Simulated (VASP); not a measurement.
# Au: single point with PBE

The system is Au, a slab with vacuum.

```xyz
1
Lattice="2.9401 0.0000 0.0000 -1.4700 2.5462 0.0000 0.0000 0.0000 16.0000" Properties=species:S:1:pos:R:3 pbc="T T T"
Au    0.0000    0.0000    8.0000
```

The slab is cut from a database's or a generator's crystal, which needn't be the stable form of the element.

```json
{
 "Program": "VASP 6.6.1",
 "Task": "single point",
 "Functional": "PBE",
 "Potentials or basis": "VASP PAW PBE potentials, release 64 (Au)",
 "Cutoff": "520 eV",
 "k mesh": "13 × 13 × 1",
 "Occupations": "fermi-dirac, width 0.05 eV",
 "Spin": "no spin polarisation",
 "Dipole correction": "yes",
 "Further INCAR settings": "ALGO = Normal; EDIFF = 1e-06; NBANDS = 12"
}
```

| Property | Result |
| --- | --- |
| Band gap on the k mesh | none (metal or under the smearing width) |

Levels at points of the mesh, in eV from the Fermi level:
```csv
k point,band 2,band 3,band 4,band 5,band 6,band 7,band 8,band 9,band 10,band 11
"(0.00, 0.00, 0.00)",-2.72,-2.72,-2.10,-1.11,-1.11,2.28,5.71,6.53,6.83,9.03
```

Wall time 55 s on 1 thread of AMD EPYC 7R13, with other jobs on the host, peak memory 0.21 GiB.

The run has no spin-orbit coupling, so splittings on Au are missing.
